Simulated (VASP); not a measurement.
```
BaF2
1.0
    0.00000     3.08111     3.08111
    3.08111     0.00000     3.08111
    3.08111     3.08111     0.00000
Ba F
1 2
Direct
  0.00000   0.00000   0.00000
  0.25000   0.25000   0.25000
  0.75000   0.75000   0.75000
```

These are LDA (Ceperley-Alder, Perdew-Zunger), VASP's LDA PAW potentials (set 64) (plane waves; VASP) values and carry that method's errors. Numerical set-up: 400 eV cut-off, 4×4×4 Γ-centred mesh, first-order Methfessel-Paxton smearing of 0.27 eV, potentials Ba_sv F.

At this cut-off the stress carries a Pulay error, which pulls relaxed volumes low.  Energy and stress use the plane-wave basis of the starting cell.

Task: The ions, cell shape and volume are relaxed. Which structure does the run end with?

Result: 
```
BaF2
1.0
    0.00000     2.99645     2.99645
    2.99645     0.00000     2.99645
    2.99645     2.99645     0.00000
Ba F
1 2
Direct
  0.00000   0.00000   0.00000
  0.25000   0.25000   0.25000
  0.75000   0.75000   0.75000
```
Space group Fm-3m (225), at a tolerance of 0.03 Å.

Task: How do energy and volume change from the first to the last step?

Result: The energy (σ→0) changes by -42.7 meV/atom and the volume by -8.0 %, in 4 ionic steps.

The structure comes from a computed database's BaF2 entry, with its cell scaled before the run, so the changes in energy and volume depend on that starting size; how it stands against other phases isn't given here. This run relaxes it. Symmetry was kept, so distortions that lower it aren't found. The k-mesh is coarse (spacing up to 0.45 per Å, 2π included), so the numbers may not be converged in it. BaF2 is an insulator, for which Methfessel-Paxton smearing this wide is unsuited: it leaves a spurious entropy term (0.04 eV per cell at the end), which can shift the energy change and the relaxed volume. The run is one of a series of settings (EDIFFG = -0.01, IBRION = 2, ISIF = 3, ISMEAR = 1, NSW = 50, SIGMA = 0.272, KPOINTS 4×4×4 Γ-centred mesh against the base run), some of them coarse on purpose.
